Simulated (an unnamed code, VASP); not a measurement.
GeB2Ir3 in VASP and in the unnamed code

```
Ge Ir B
1.0
     5.65894    0.00000    0.00000
    -2.82947    4.90079    0.00000
     0.00000    0.00000    2.83142
Ge Ir B
1 3 2
Direct
  0.00000 0.00000 0.00000
  0.50000 0.00000 0.50000
  0.50000 0.50000 0.50000
  0.00000 0.50000 0.50000
  0.33333 0.66667 0.00000
  0.66667 0.33333 0.00000
```

The cell was built by a generator and needn't be a form met in nature.

Alike in both runs: functional r2SCAN; k mesh 4 × 4 × 6; no spin polarisation.

The unnamed code relaxed the structure, and its values are those at the end. VASP's run is a single point on that final structure, the one shown.

|  | VASP | unnamed code |
| --- | --- | --- |
| version | VASP 6.6.1 | unnamed code |
| potentials or method | VASP PAW PBE potentials, release 64 (Ge_d, Ir, B) | PAW plane waves |
| plane-wave cutoff (eV) | 520 | 500 |
| occupations | fermi-dirac, width 0.1 eV | fermi-dirac |
| valence electrons in the cell | 47 | 71 |

```csv
,VASP,unnamed code,unnamed code less VASP
gap on the k mesh at the Fermi level (eV),none,none,-
pressure (GPa),1.6,0.0,-1.54
```

A gap of «none» marks a metal or a gap that the smearing closes. The two sets of potentials don't hold the same shells in valence. The unnamed code warned: «structure_snapped_to_symmetry».

Caveats: the k mesh is coarse (spacing up to 0.37 Å⁻¹), so the values aren't converged; the PAW data sets were made with another functional, which shifts forces and pressure a little (VASP). Spin-orbit coupling is left out, which matters for the levels of Ir.

Time and hardware:

- unnamed code: 41 s of wall time on 1 thread of an Arm Neoverse V2, started by `dft run input.yaml --threads 1 --pin off --max-ram 2560MiB --backend cpu --events-out ev --progress --plain --runs-dir out`.

Each time is that of a single run on a host shared with other jobs, which can slow it. The unnamed code's time covers its whole relaxation, of 6 steps. The unnamed code was a development build.
